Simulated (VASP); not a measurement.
## TiSe under changes of volume

One of the cells (17.399 Å³/atom); the others are scaled copies at fixed shape and fractional positions:

```xyz
4
Lattice="3.5826 0.0000 0.0000 -1.7913 3.1026 0.0000 0.0000 0.0000 6.2612" Properties=species:S:1:pos:R:3 pbc="T T T"
Se    1.7913    1.0342    4.6959
Se    0.0000    2.0684    1.5653
Ti    0.0000    0.0000    3.1306
Ti    0.0000    0.0000    0.0000
```

```yaml
Program: VASP 6.6.1
Functional: PBEsol
Potentials_or_basis: VASP PAW PBE potentials, release 64 (Se, Ti_sv)
Cutoff: 520 eV
k_mesh: 9 × 9 × 5
Occupations: fermi-dirac, width 0.05 eV
Spin: no spin polarisation
```

```csv
volume (Å³/atom),energy over the lowest point (meV/atom),pressure (GPa)
16.034,?,?
16.375,7.61,5.1
16.716,0.00,2.2
17.399,1.56,-2.7
17.740,9.56,-4.7
18.081,21.74,-6.6
```

What does the run at 16.034 Å³/atom give?

Energy over the lowest point 21.67 meV/atom; pressure 8.3 GPa.

Worked out: A Birch-Murnaghan fit of order 3 (a polynomial in V^(-2/3)) to the other rows has its minimum at 17.00 Å³/atom with B0 = V·E''(V) = 123 GPa and B' = 4.5 at fixed shape and positions, which overstates the stiffness. It gives 21.67 meV/atom at 16.034 Å³/atom, against the run's 21.67, and -dE/dV = 8.2 GPa, against 8.3.

Energies are extrapolated to zero smearing.

Caveats: the PAW data sets were made with another functional, which shifts forces and pressure a little.

Run times: 6 timed runs behind this (PBEsol equation of state; inputs of 4 atoms) took 44 to 61 s of wall time each (median 45 s), on one MPI rank of Intel Xeon Platinum 8559C (Emerald Rapids). Launch command: `mpirun -np 1 vasp_std > vasp.out`. The hosts were shared, so the times are rough.
